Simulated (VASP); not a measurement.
Given:

```
ReCl6
1.0
    3.04824     1.75990     5.55205
   -3.04824     1.75990     5.55205
    0.00000    -3.51980     5.55205
Re Cl
1 6
Direct
  0.00000   0.00000   0.00000
  0.61790   0.23109   0.91394
  0.38210   0.76891   0.08606
  0.91394   0.61790   0.23109
  0.08606   0.38210   0.76891
  0.23109   0.91394   0.61790
  0.76891   0.08606   0.38210
```

The numbers are results of PBEsol GGA, VASP's PBE PAW potentials (set 64) (plane waves; VASP 6.6.1), not measurements. Numerical set-up: 300 eV cut-off, 3×3×3 Γ-centred mesh, Gaussian smearing of 0.10 eV, potentials Re Cl.

At this cut-off the stress carries a Pulay error, which pulls relaxed volumes low. The run has a spin-polarised start. Other spin orders were not tried in this run.

Question: Which forces act on the atoms, in eV/Å?

Answer: 
| atom | Fx | Fy | Fz |
|---|---|---|---|
| Re1 | 0.000 | 0.000 | 0.000 |
| Cl2 | 0.136 | -0.006 | 0.100 |
| Cl3 | -0.136 | 0.006 | -0.100 |
| Cl4 | -0.063 | 0.120 | 0.100 |
| Cl5 | 0.063 | -0.120 | -0.100 |
| Cl6 | -0.073 | -0.114 | 0.100 |
| Cl7 | 0.073 | 0.114 | -0.100 |

Question: Give the stress tensor in GPa (positive for a compressed cell).

Answer: 
```
-1.55   0.00   0.00
 0.00  -1.55   0.00
 0.00   0.00  -1.66
```
The pressure is its mean diagonal, -1.59 GPa.

The structure comes from a computed database's ReCl6 entry (R-3); how it stands against other phases isn't given here. The cell was not relaxed at this level. The k-mesh is coarse (spacing up to 0.42 per Å, 2π included), so the numbers may not be converged in it.
